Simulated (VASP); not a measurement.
# Ba20O in VASP: notebook

Runs on Ba20O. Level: PBE. Tasks: single point.

Everything below comes from runs of VASP 6.6.1. Logs are shortened: lines on timing, memory, paths and dates and some standing lists are left out, and cuts for length are marked.

## 1. The cell of the first run

The cell holds a slab with vacuum, 21 atoms: a = 10.040 Å, b = 8.695 Å, c = 25.199 Å, α = 90.00°, β = 90.00°, γ = 54.74°.

## 2. Single point, PBE

INCAR

```
PREC     = Accurate       # precision mode
ENCUT    = 520            # plane-wave cutoff, eV
EDIFF    = 1E-6           # SCF threshold, eV
ISMEAR   = -1             # smearing method
SIGMA    = 0.05           # smearing width, eV
LREAL    = Auto         
LASPH    = T              # aspherical terms in the spheres
NELM     = 100            # most SCF steps
ALGO     = Normal         # electronic algorithm
ISIF     = 2              # what is computed and relaxed
LWAVE    = F              # write WAVECAR
LCHARG   = F              # write CHGCAR
GGA      = PE             # functional
NBANDS   = 119            # bands
```

KPOINTS

```
Automatic mesh
0
Gamma
  2 2 1
```

POSCAR

```
Ba20O
1.0
   10.0400000000      0.0000000000      0.0000000000
    5.0200000000      7.0993520000      0.0000000000
    0.0000000000      0.0000000000     25.1987040000
Ba O
20 1
Direct
    0.0000000000      0.0000000000      0.0396845806
    0.5000000000      0.0000000000      0.0396845806
   -0.0000016903      0.5000033806      0.0396845806
    0.4999983097      0.5000033806      0.0396845806
   -0.1906712082      0.4477169184      0.1978871612
    0.2365808758      0.5154836667      0.1598455222
   -0.3108108982      1.0489126332      0.1689332912
    0.3256773577      0.8924899061      0.1783663160
    0.0019414068     -0.0741616981      0.2991701478
    0.5221408834     -0.0020706115      0.3258897759
   -0.0065824849      0.4702964440      0.3268064897
    0.4737683571      0.4575628874      0.3055990499
   -0.2794558467      0.4508439644      0.4584005590
    0.2804749806      0.4332930667      0.4692860395
   -0.2188841930      0.9673699797      0.4663850966
    0.2442897242      0.9773568066      0.4747426693
    0.0971686786     -0.0977835724      0.5954234789
    0.4515143554     -0.0870924558      0.6290442556
   -0.0190652341      0.5078914245      0.6183373558
    0.4908073755      0.4811143327      0.6137974397
    0.3338486535      0.8080596652      0.5598065678
```

Potentials or basis: VASP PAW PBE potentials, release 64 (Ba_sv, O).

Started as:

```console
$ cat potpaw_PBE.64/Ba_sv/POTCAR potpaw_PBE.64/O/POTCAR > POTCAR
$ mpirun -np 1 vasp_std > vasp.out
```

OUTCAR:

```text
PREC = Accurate
   ENCUT = 520
   EDIFF = 1E-6
   ISMEAR = -1
   LREAL = Auto
   LASPH = T
   NELM = 100
   ISIF = 2
   GGA = PE

 ion  position               nearest neighbor table
   1  0.000  0.000  0.040-   4 4.35   3 4.35   3 4.35   4 4.35   7 4.36   8 4.50   6 4.58
   2  0.500  0.000  0.040-   7 3.92   8 4.25   3 4.35   4 4.35   4 4.35   3 4.35
   3  1.000  0.500  0.040-   6 3.90   2 4.35   1 4.35   1 4.35   2 4.35   5 4.56
   4  0.500  0.500  0.040-   6 3.97   1 4.35   2 4.35   2 4.35   1 4.35   8 4.47   7 4.58
   5  0.809  0.448  0.198-  11 3.80   8 4.13  12 4.29   7 4.34   9 4.55   3 4.56   8 4.64   7 4.69
[... 11 lines left out ...]
  11  0.993  0.470  0.327-   5 3.80   9 4.07  10 4.29  13 4.37  10 4.46  14 4.50   9 4.74
  12  0.474  0.458  0.306-  10 3.77   9 4.10   6 4.25   5 4.29   7 4.50   8 4.51  13 4.56   9 4.61
                            14 4.61
  13  0.721  0.451  0.458-  15 3.89  16 4.33  11 4.37  16 4.45  20 4.47  14 4.52  12 4.56
  14  0.280  0.433  0.469-  16 4.19  15 4.26  20 4.35  15 4.45  11 4.50  13 4.52  16 4.53  12 4.61
                            19 4.62  17 4.63
  15  0.781  0.967  0.466-  13 3.89  14 4.26  10 4.31  17 4.35  14 4.45   9 4.68  16 4.71
  16  0.244  0.977  0.475-  21 2.46  17 3.60  14 4.19  18 4.29  13 4.33  13 4.45  14 4.53  15 4.71
                            10 4.74
  17  0.097  0.902  0.595-  21 2.21  20 3.54  16 3.60  18 3.71  19 4.25  15 4.35  14 4.63  19 4.73

  18  0.452  0.913  0.629-  21 2.55  20 3.56  17 3.71  16 4.29  19 4.37  19 4.58
  19  0.981  0.508  0.618-  17 4.25  18 4.37  18 4.58  14 4.62  17 4.73
  20  0.491  0.481  0.614-  21 2.69  17 3.54  18 3.56  14 4.35  13 4.47
  21  0.334  0.808  0.560-  17 2.21  16 2.46  18 2.55  20 2.69

  LATTYP: Found a base centered orthorhombic cell.
 ALAT       =    10.0400000000
 B/A-ratio  =     1.4142135458
 C/A-ratio  =     2.5098310757

  Lattice vectors:

 A1 = (   5.0200000000,  -7.0993520000,   0.0000000000)
 A2 = (   5.0200000000,   7.0993520000,   0.0000000000)
 A3 = (   0.0000000000,   0.0000000000,  25.1987040000)

Analysis of symmetry for initial positions (statically):
=====================================================================
 Subroutine PRICEL returns:
 Original cell was already a primitive cell.

 Routine SETGRP: Setting up the symmetry group for a
 base centered orthorhombic supercell.

 Subroutine GETGRP returns: Found  1 space group operations
 (whereof  1 operations were pure point group operations)
 out of a pool of  8 trial point group operations.

The static configuration has the point symmetry C_1 .

Analysis of symmetry for dynamics (positions and initial velocities):
=====================================================================
 Subroutine PRICEL returns:
 Original cell was already a primitive cell.

 Routine SETGRP: Setting up the symmetry group for a
[... 134 lines left out ...]
   NELECT =     206.0000    total number of electrons
   NUPDOWN=      -1.0000    fix difference up-down
   EMIN   =  10.00;   EMAX   =-10.00  energy-range for DOS
   EFERMI =   0.00;   METHOD = LEGACY
   ISMEAR =    -1;   SIGMA  =   0.05  broadening in eV -4-tet -1-fermi 0-gaus
   EFERMI_NEDOS =   21; number of points for ismear=-14 and -15
   IALGO  =     38    algorithm
   IMIX   =      4    mixing-type and parameters
     AMIX     =   0.40;   BMIX     =  1.00
     AMIX_MAG =   1.60;   BMIX_MAG =  1.00
  volume/ion in A,a.u.               =      85.53       577.18
  Fermi-wavevector in a.u.,A,eV,Ry     =   0.795403  1.503093  8.607935  0.632665
  Thomas-Fermi vector in A             =   1.901724
   LORBIT       =      0    0 simple, 1 ext, 2 COOP (PROOUT), +10 PAW based schemes
   GGA     = PE    functional components
   LHFCALC =     F    Hartree Fock is set to
   AEXX    =    0.0000 exact exchange contribution
   IVDW    =     0    specifies the selected vdW correction
   LEPSILON=     F    determine dielectric tensor
   LRPA    =     F    only Hartree local field effects (RPA)
 non-spin polarized calculation
  energy-cutoff  :      520.00
  volume of cell :     1796.10
 maximum number of plane-waves:     48456
 NGX is ok and might be reduce to    80
   NGX = 37   NGY = 33   NGZ = 93

 number of electron     205.9999999 magnetization

 Free energy of the ion-electron system (eV)
  ---------------------------------------------------
  ext. energy  EPLUGINS =         0.00000000
  ---------------------------------------------------
  free energy    TOTEN  =       -42.38600605 eV

  energy without entropy =      -42.10383690  energy(sigma->0) =      -42.24492147

 E-fermi :   0.5768     XC(G=0):  -5.7924

 val. band max:        0.5657504384   @ k =   0.5000   0.0000   0.0000
 cond. band min:       0.5866111463   @ k =   0.5000   0.5000   0.0000
 fundamental gap:      0.0208607079
 Fermi energy:         0.5767641313

 k-point     1 :       0.0000    0.0000    0.0000
  band No.  band energies     occupation
      1     -28.9655      2.00000
      2     -28.7915      2.00000
      3     -28.7510      2.00000
      4     -28.7427      2.00000
      5     -28.6746      2.00000
      6     -28.6263      2.00000
[... 461 lines left out ...]
    114       1.0086      0.00035
    115       1.0444      0.00017
 [bands above 115 left out]

------------------------ aborting loop because EDIFF is reached ----------------------------------------

  FORCE on cell =-STRESS in cart. coord.  units (eV):
  Direction    XX          YY          ZZ          XY          YZ          ZX
  --------------------------------------------------------------------------------------
  -------------------------------------------------------------------------------------
  Total        7.5610047      6.0613839      0.3391394     -0.7655107      0.0022859     -0.9288522
  in kB        6.7446507      5.4069425      0.3025229     -0.6828593      0.0020391     -0.8285649
  external PRESSURE =       4.1513720 kB  Pullay stress =       0.0000000 kB

 VOLUME and BASIS-vectors are now :
 -----------------------------------------------------------------------------
  energy-cutoff  :      520.00
  volume of cell :     1796.10
      direct lattice vectors                 reciprocal lattice vectors
    10.040000000  0.000000000  0.000000000     0.099601594 -0.070428963  0.000000000
     5.020000000  7.099352000  0.000000000     0.000000000  0.140857926  0.000000000
     0.000000000  0.000000000 25.198704000     0.000000000  0.000000000  0.039684581

 POSITION                                       TOTAL-FORCE (eV/Angst)
 -----------------------------------------------------------------------------------
      0.00000      0.00000      1.00000         0.032900      0.023611      0.105346
      5.02000      0.00000      1.00000        -0.122460     -0.006579     -0.291227
     12.55000      3.54970      1.00000        -0.242864      0.002919     -0.134066
      7.53000      3.54970      1.00000         0.238249     -0.053472     -0.080866
     10.37320      3.17850      4.98650        -0.035333      0.011183     -0.700270
      4.96300      3.65960      4.02790        -0.512312     -0.118237      0.470260
[... 13 lines left out ...]
      7.34290      3.41560     15.46690         0.067900     -1.080481     -0.372731
      7.40830      5.73670     14.10640         1.924165     -0.990823     -0.174850
 -----------------------------------------------------------------------------------
    total drift:                                0.001383     -0.000197      0.002162

  FREE ENERGIE OF THE ION-ELECTRON SYSTEM (eV)
  ---------------------------------------------------
  free  energy   TOTEN  =       -42.3860060493 eV

  energy  without entropy=      -42.1038369007  energy(sigma->0) =      -42.24492147
```

stdout:

```text
POSCAR found type information on POSCAR BaO
 POSCAR found :  2 types and      21 ions
 scaLAPACK will be used
 LDA part: xc-table for (Slater+PW92), standard interpolation
 POSCAR, INCAR and KPOINTS ok, starting setup
 FFT: planning ... GRIDC
 FFT: planning ... GRID_SOFT
 FFT: planning ... GRID
 WAVECAR not read
 entering main loop
```

It took 75 min on 1 thread of Oxide Virtual Turin-like, shared host; peak memory 2 GiB.

What came out:

| Property | Result |
| --- | --- |
| Free energy | -42.3860 eV |
| Largest force | 3.472 eV/Å |
| Band gap on the k mesh | zero (bands 103 and 104 overlap by 0.24 eV) |

Forces in eV/Å, atoms in the order of the input:
```
Ba   0.033  0.024  0.105
Ba  -0.122 -0.007 -0.291
Ba  -0.243  0.003 -0.134
Ba   0.238 -0.053 -0.081
Ba  -0.035  0.011 -0.700
Ba  -0.512 -0.118  0.470
Ba   0.285 -0.431  0.175
Ba   0.107  0.633  0.036
Ba   0.117  0.418  0.313
Ba  -0.537 -0.490  0.019
Ba   0.174 -0.278  0.302
Ba   0.517  0.294  0.308
Ba   0.365  0.388  0.069
Ba  -0.088  0.194 -0.027
Ba  -0.349 -0.500  0.090
Ba   0.289  0.030 -0.902
Ba  -2.889  1.475  1.240
Ba   0.729  0.732 -0.173
Ba  -0.070 -0.254 -0.270
Ba   0.068 -1.080 -0.373
O    1.924 -0.991 -0.175
```

Caveat: the k points lie up to 0.38 Å⁻¹ apart; the atoms stand as in a frame of molecular dynamics; spin-orbit coupling is left out, which moves the levels of the heavy elements.

## 3. Single point, PBE

INCAR

```
SYSTEM = Ba20O
PREC     = Accurate       ! precision mode
ENCUT    = 520            ! plane-wave cutoff, eV
EDIFF    = 1E-7           ! SCF threshold, eV
ISMEAR   = -1             ! smearing method
SIGMA    = 0.05           ! smearing width, eV
LREAL    = Auto         
LASPH    = .TRUE.         ! aspherical terms in the spheres
NELM     = 60             ! most SCF steps
ALGO     = Normal         ! electronic algorithm
ISIF     = 2              ! what is computed and relaxed
LWAVE    = .FALSE.        ! write WAVECAR
LCHARG   = .FALSE.        ! write CHGCAR
GGA      = PE             ! functional
NBANDS   = 119            ! bands
```

KPOINTS

```
regular mesh
0
G
  2 2 1
  0 0 0
```

POSCAR

```
Ba20O
1.0
   10.0400000000      0.0000000000      0.0000000000
    5.0200000000      7.0993520000      0.0000000000
    0.0000000000      0.0000000000     25.1987040000
Ba O
20 1
Direct
    0.0000000000      0.0000000000      0.0396845806
    0.5000000000      0.0000000000      0.0396845806
   -0.0000016903      0.5000033806      0.0396845806
    0.4999983097      0.5000033806      0.0396845806
   -0.0629840984      0.3696534557      0.2220788815
    0.1485313041      0.5412043240      0.1618495935
   -0.3375780839      1.1282438172      0.1796957494
    0.3811932534      0.8183704654      0.2023238973
   -0.0059448827     -0.0956002745      0.3078372602
    0.5631801225     -0.1149259820      0.3294574197
    0.0806367430      0.2958579882      0.3906113584
    0.4649017482      0.4518299698      0.3206156952
   -0.3081472813      0.4681272319      0.4586346980
    0.3757072356      0.3484261662      0.4874615774
   -0.1526860281      0.7927624944      0.4919816511
    0.3186007608      0.8906869247      0.4995812483
    0.0618207332     -0.1946374824      0.6155832459
    0.4898249363     -0.1693112273      0.6330762090
   -0.0027428807      0.3712028929      0.6384693435
    0.6559048602      0.2446843036      0.6022968483
    0.4678622325      0.6291560131      0.5792043908
```

Potentials or basis: VASP PAW PBE potentials, release 64 (Ba_sv, O).

Started as:

```console
$ cat potpaw_PBE.64/Ba_sv/POTCAR potpaw_PBE.64/O/POTCAR > POTCAR
$ mpirun -np 1 vasp_std > vasp.out
```

Wall time 2.1 h (1 thread of Oxide Virtual Turin-like, shared host); peak memory 2 GiB.

The run converged. Its results:

```yaml
Free_energy: -40.3319 eV
Largest_force: 1.555 eV/Å
Band_gap_on_the_k_mesh: zero (bands 103 and 104 overlap by 0.03 eV)
```

Forces on the atoms (eV/Å):
```
Ba   0.120 -0.005  0.285
Ba  -0.058  0.039  0.155
Ba  -0.429 -0.063 -0.511
Ba   0.001 -0.001  0.110
Ba  -0.487  0.023  0.116
Ba   0.770  0.298  0.400
Ba  -0.073 -0.238 -0.169
Ba   0.051  0.170 -0.779
Ba  -0.122  0.005  0.459
Ba   0.195  0.008  0.477
Ba   0.203  0.074 -0.785
Ba  -0.026 -0.270  0.195
Ba   0.113 -0.577  0.331
Ba  -0.479  0.054 -0.077
Ba  -0.049  0.186 -0.570
Ba  -0.694  0.027  0.309
Ba   0.963 -0.612  0.353
Ba   0.351 -0.036  0.541
Ba   0.174 -0.184 -0.366
Ba  -0.292  1.499  0.294
O   -0.233 -0.397 -0.765
```

Levels at points of the mesh, in eV from the Fermi level:
```
           k point  band 100  band 101  band 102  band 103  band 104  band 105  band 106  band 107
(0.00, 0.00, 0.00)     -0.30     -0.28     -0.17     -0.10     -0.01      0.06      0.09      0.20
(0.50, 0.00, 0.00)     -0.14     -0.07      0.01      0.02      0.03      0.09      0.14      0.15
(0.50, 0.50, 0.00)     -0.19     -0.16     -0.12     -0.02      0.02      0.08      0.11      0.16
(0.00, 0.50, 0.00)     -0.19     -0.10     -0.06     -0.02      0.03      0.10      0.13      0.20
```

Caveat: the k points lie up to 0.38 Å⁻¹ apart; the atoms stand as in a frame of molecular dynamics; spin-orbit coupling is left out, which moves the levels of the heavy elements.
